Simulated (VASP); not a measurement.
Method: PBE GGA with D3 dispersion (Becke-Johnson damping), VASP's PBE PAW potentials (set 64) (plane waves; VASP).

A VASP calculation is set up with these files.

### INCAR
```
SYSTEM = WS2 on Bi
PREC = Normal
ENCUT = 350
EDIFF = 1E-6
NELM = 100
ALGO = Normal
LREAL = Auto
LASPH = .TRUE.
ISMEAR = 1
SIGMA = 0.1
GGA = PE
IVDW = 12
LMAXMIX = 6
LWAVE = .FALSE.
LCHARG = .FALSE.
NELMIN = 4
LDIPOL = .TRUE.
IDIPOL = 3
DIPOL = 0.5 0.5 0.5
SYMPREC = 1E-4
LVHAR = .TRUE.
LORBIT = 11
```

File KPOINTS:
```
K-points
0
Gamma
  3 3 1
0 0 0
```

### POSCAR
```
WS2 on Bi
53.20880
  0.1776022011   0.0000000000   0.0000000000
 -0.0888011006   0.1538080167   0.0000000000
  0.0000000000   0.0000000000   0.5000000000
Bi W S
16 9 18
Cart
  0.0000000000   0.0000000000   0.1425941514
  0.0000000888   0.0511541837   0.1716429406
  0.0443497522   0.0256054437   0.2147070680
  0.0000000000   0.0000000000   0.2432700335
  0.1330503970   0.0768166819   0.1427180571
 -0.0445001445   0.1282308480   0.1716429406
 -0.0000000888   0.1025387291   0.2127135801
 -0.0434902905   0.0774295471   0.2424474577
  0.0888011006   0.0001746529   0.1427180571
  0.0888011894   0.0512692876   0.1718627056
  0.1332522714   0.0256054437   0.2147070680
 -0.0000000000   0.1527569393   0.2424474577
  0.0445518042   0.0768166819   0.1427180571
  0.0445003221   0.1282308480   0.1716429406
  0.0888010118   0.1025972832   0.2147070680
  0.0434902905   0.0774295471   0.2424474577
  0.0295944200   0.0512834552   0.3295485369
 -0.0000000888   0.1025387291   0.3291501790
 -0.0295911152   0.1537958084   0.3295485369
  0.0888011894   0.0512692876   0.3303969748
  0.0591855352   0.1025367698   0.3295485369
  0.0295911152   0.1537958084   0.3295485369
 -0.0295944200   0.0512834552   0.3295485369
 -0.0591855352   0.1025367698   0.3295485369
  0.0000000000   0.0000000000   0.3293764418
  0.0000000000   0.0684984368   0.3590511962
  0.0000000000   0.0682624721   0.2995355523
 -0.0294797137   0.1195587983   0.3590511962
 -0.0296840651   0.1196767806   0.2995355523
  0.0295207329   0.0170438029   0.3591716142
  0.0296435536   0.0171147135   0.2997371259
  0.0589590553   0.0684986516   0.3596056336
  0.0594996594   0.0681865337   0.3004375920
  0.0294797137   0.1195587983   0.3590511962
  0.0296840651   0.1196767806   0.2995355523
  0.0888011894   0.0168105597   0.3596056336
  0.0888011894   0.0174347955   0.3004375920
  0.1186433234   0.0684986516   0.3596056336
  0.1181027193   0.0681865337   0.3004375920
  0.0888011006   0.1197204109   0.3591716142
  0.0888011006   0.1195785897   0.2997371259
  0.1480814683   0.0170438029   0.3591716142
  0.1479586476   0.0171147135   0.2997371259
```

POTCAR, in this order: Bi W S (PBE.64 set). Program: vasp_std. Read from the step before: WAVECAR.

The resulting files:

**OSZICAR**
```
       N       E                     dE             d eps       ncg     rms          rms(c)
DAV:   1    -0.273153061010E+03   -0.27315E+03   -0.83985E-05  1284   0.214E-02    0.158E-02
DAV:   2    -0.273153053094E+03    0.79157E-05   -0.71799E-05  1380   0.212E-02    0.779E-03
DAV:   3    -0.273153052621E+03    0.47281E-06   -0.28142E-05  1116   0.969E-03    0.537E-03
DAV:   4    -0.273153051370E+03    0.12516E-05   -0.83342E-06   836   0.640E-03    0.312E-03
DAV:   5    -0.273153051422E+03   -0.51949E-07   -0.12647E-06   628   0.248E-03
   1 F= -.28845384E+03 E0= -.28845531E+03  d E =0.441233E-02
```

**OUTCAR**
```
------------------------ aborting loop because EDIFF is reached ----------------------------------------
 Edisp (eV)  -15.30079
  FORCE on cell =-STRESS in cart. coord.  units (eV):
  Direction    XX          YY          ZZ          XY          YZ          ZX
  --------------------------------------------------------------------------------------
  Total     -15.11976   -15.11976    -2.78531    -0.00000     0.00000    -0.00000
  in kB     -11.77356   -11.77356    -2.16888    -0.00000     0.00000    -0.00000
  external pressure =       -8.57 kB  Pullay stress =        0.00 kB
  volume of cell :     2057.54
      direct lattice vectors                 reciprocal lattice vectors
     9.450000000  0.000000000  0.000000000     0.105820106  0.061095267  0.000000000
    -4.725000000  8.183940000  0.000000000     0.000000000  0.122190534  0.000000000
     0.000000000  0.000000000 26.604400000     0.000000000  0.000000000  0.037587767
 POSITION                                       TOTAL-FORCE (eV/Angst)
 -----------------------------------------------------------------------------------
      0.00000      0.00000      7.58726        -0.000000      0.000000     -0.009255
      0.00000      2.72185      9.13291         0.000000     -0.010026     -0.002803
      2.35980      1.36243     11.42431        -0.010584     -0.006110     -0.024961
      0.00000      0.00000     12.94411         0.000000      0.000000      0.015333
      7.07945      4.08732      7.59386         0.005049      0.002915      0.025116
     -2.36780      6.82301      9.13291        -0.008683      0.005013     -0.002803
     -0.00000      5.45596     11.31823         0.000000      0.000000     -0.019151
     -2.31407      4.11993     12.90034         0.005874      0.003391      0.032443
      4.72500      0.00929      7.59386        -0.000000     -0.005831      0.025116
      4.72500      2.72798      9.14461        -0.000000      0.000000      0.045116
      7.09019      1.36243     11.42431         0.010584     -0.006110     -0.024961
     -0.00000      8.12801     12.90034         0.000000     -0.006782      0.032443
      2.37055      4.08732      7.59386        -0.005049      0.002915      0.025116
      2.36781      6.82301      9.13291         0.008683      0.005013     -0.002803
      4.72500      5.45908     11.42431        -0.000000      0.012221     -0.024961
      2.31407      4.11993     12.90034        -0.005874      0.003391      0.032443
      1.57468      2.72873     17.53488        -0.007151     -0.004981      0.029062
     -0.00000      5.45596     17.51369         0.000000      0.000000     -0.003928
     -1.57451      8.18329     17.53488        -0.007889     -0.003703      0.029062
      4.72500      2.72798     17.58003        -0.000000      0.000000      0.054829
      3.14919      5.45586     17.53488         0.000738      0.008684      0.029062
      1.57451      8.18329     17.53488         0.007889     -0.003703      0.029062
     -1.57468      2.72873     17.53488         0.007151     -0.004981      0.029062
     -3.14919      5.45586     17.53488        -0.000738      0.008684      0.029062
      0.00000      0.00000     17.52573         0.000000      0.000000      0.029063
      0.00000      3.64472     19.10468         0.000000     -0.004788     -0.043635
      0.00000      3.63216     15.93793        -0.000000     -0.005990      0.049803
     -1.56858      6.36158     19.10468        -0.004146      0.002394     -0.043635
     -1.57945      6.36786     15.93793        -0.005187      0.002995      0.049803
      1.57076      0.90688     19.11109         0.008122      0.004689     -0.060093
      1.57730      0.91065     15.94865         0.008072      0.004660      0.027001
      3.13714      3.64473     19.13418        -0.017036      0.009835     -0.075754
      3.16591      3.62812     15.98592         0.008185     -0.004725     -0.022577
      1.56858      6.36158     19.10468         0.004146      0.002394     -0.043635
      1.57945      6.36786     15.93793         0.005187      0.002995      0.049803
      4.72500      0.89447     19.13418        -0.000000     -0.019671     -0.075754
      4.72500      0.92768     15.98592        -0.000000      0.009451     -0.022577
      6.31287      3.64473     19.13418         0.017036      0.009835     -0.075754
      6.28410      3.62812     15.98592        -0.008185     -0.004725     -0.022577
      4.72500      6.37018     19.11109         0.000000     -0.009379     -0.060093
      4.72500      6.36263     15.94865         0.000000     -0.009321      0.027001
      7.87924      0.90688     19.11109        -0.008122      0.004689     -0.060093
      7.87270      0.91065     15.94865        -0.008072      0.004660      0.027001
 -----------------------------------------------------------------------------------
    total drift:                               -0.015123      0.008729      0.042940
  FREE ENERGIE OF THE ION-ELECTRON SYSTEM (eV)
  ---------------------------------------------------
  free  energy   TOTEN  =      -288.4538378788 eV

  energy  without entropy=     -288.4582502097  energy(sigma->0) =     -288.45530866

 total charge

# of ion       s       p       d       tot
------------------------------------------
    1        1.736   1.868   0.040   3.644
    2        1.738   1.878   0.064   3.680
    3        1.741   1.871   0.065   3.676
    4        1.745   1.857   0.048   3.650
    5        1.736   1.864   0.039   3.640
    6        1.738   1.878   0.064   3.680
    7        1.739   1.907   0.069   3.715
    8        1.747   1.858   0.048   3.653
    9        1.736   1.864   0.039   3.640
   10        1.738   1.880   0.063   3.681
   11        1.741   1.871   0.065   3.676
   12        1.747   1.858   0.048   3.653
   13        1.736   1.864   0.039   3.640
   14        1.738   1.878   0.064   3.680
   15        1.741   1.871   0.065   3.676
   16        1.747   1.858   0.048   3.653
   17        0.566   0.717   4.277   5.560
   18        0.566   0.717   4.272   5.555
   19        0.566   0.717   4.277   5.560
   20        0.569   0.720   4.293   5.582
   21        0.566   0.717   4.277   5.560
   22        0.566   0.717   4.277   5.560
   23        0.566   0.717   4.277   5.560
   24        0.566   0.717   4.277   5.560
   25        0.566   0.718   4.278   5.562
   26        1.360   2.361   0.000   3.721
   27        1.360   2.356   0.000   3.716
   28        1.360   2.361   0.000   3.721
   29        1.360   2.356   0.000   3.716
   30        1.359   2.361   0.000   3.720
   31        1.361   2.358   0.000   3.719
   32        1.360   2.358   0.000   3.718
   33        1.363   2.365   0.000   3.728
   34        1.360   2.361   0.000   3.721
   35        1.360   2.356   0.000   3.716
   36        1.360   2.358   0.000   3.718
   37        1.363   2.365   0.000   3.728
   38        1.360   2.358   0.000   3.718
   39        1.363   2.365   0.000   3.728
   40        1.359   2.361   0.000   3.720
...
```
(Selected blocks of OUTCAR.)

This is a single-point run, converged electronically, on a geometry that is not fully relaxed: forces of up to 0.08 eV/Å remain.

The cell is a stack of two materials on one in-plane lattice, with the Bi slab stretched to fit WS2.
